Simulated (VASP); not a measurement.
A VASP 6.6.1 single-point calculation on CuF

INCAR

```
PREC = Accurate
GGA = PE
NELM = 120
ISMEAR = 0
ALGO = Normal
NBANDS = 16
EDIFF = 1E-5
LCHARG = .FALSE.
ISIF = 2
IBRION = -1
NSW = 0
ENCUT = 520
LASPH = .TRUE.
SIGMA = 0.01
LREAL = .FALSE.
LWAVE = .FALSE.
```

KPOINTS

```
KPOINTS created by Atomic Simulation Environment
0
Gamma
10 10 10
0 0 0
```

POSCAR

```
Cu F
 1.0000000000000000
    -0.0583141300000000    2.3899233603000001    2.3899233603000001
     2.3899233603000001   -0.0583141300000000    2.3899233603000001
     2.3316092302999998    2.3316092302999998    0.0000000000000000
 Cu  F
   1   1
Cartesian
 -0.0000000000000001 -0.0000000000000001 -0.2994299615225205
  1.1658046151499999  1.1658046151499999  1.4943916416725207
```

The recommended PBE PAW datasets give the neutral cell 18 valence electrons.

Command

```
mpirun -np 1 vasp_std
```

Q: How does this run end, and what does it give?

A: It converged. Results: gap between bands v and c on the k mesh 0.67 eV; least direct gap on the k mesh 0.93 eV; pressure 10.4 GPa; largest force 0.15 eV/Å. Band v is the last that the valence electrons fill when counted band by band, and c is the next.

OSZICAR

```
N       E                     dE             d eps       ncg     rms          rms(c)
DAV:   1     0.111814791069E+03    0.11181E+03   -0.84819E+03  5632   0.157E+03
DAV:   2    -0.147208756015E+01   -0.11329E+03   -0.10252E+03  5760   0.298E+02
DAV:   3    -0.797786812363E+01   -0.65058E+01   -0.64199E+01  7088   0.755E+01
DAV:   4    -0.805456815985E+01   -0.76700E-01   -0.76693E-01  6088   0.796E+00
DAV:   5    -0.805630871482E+01   -0.17406E-02   -0.17405E-02  7952   0.122E+00    0.663E+00
DAV:   6    -0.750109801467E+01    0.55521E+00   -0.45898E+00  7536   0.533E+01    0.444E+00
DAV:   7    -0.714501484034E+01    0.35608E+00   -0.15633E+00  6360   0.357E+01    0.131E+00
DAV:   8    -0.713619248053E+01    0.88224E-02   -0.59452E-02  7488   0.299E+00    0.659E-01
DAV:   9    -0.713192045847E+01    0.42720E-02   -0.83615E-03  7480   0.151E+00    0.120E-01
DAV:  10    -0.713194384844E+01   -0.23390E-04   -0.17959E-03  7440   0.642E-01    0.589E-02
DAV:  11    -0.713194959895E+01   -0.57505E-05   -0.21372E-04  8200   0.363E-01    0.313E-02
DAV:  12    -0.713193552438E+01    0.14075E-04   -0.36438E-05  7040   0.723E-02    0.412E-03
DAV:  13    -0.713193572903E+01   -0.20465E-06   -0.24363E-06  3024   0.166E-02
   1 F= -.71319357E+01 E0= -.71319357E+01  d E =-.166475E-11
```

Standard output (part)

```
POSCAR found type information on POSCAR CuF
 POSCAR found :  2 types and       2 ions
 LDA part: xc-table for (Slater+PW92), standard interpolation
 POSCAR, INCAR and KPOINTS ok, starting setup
 WAVECAR not read
 entering main loop
```

On sound settings r²SCAN gives a gap of 0.85 eV on its mesh and a pressure of 6.0 GPa for the intended cell.

Cost: the VASP run behind this (2 atoms in its input) took 33 s on one MPI rank of Intel Xeon 6975P-C. The host was shared, so the time is rough.
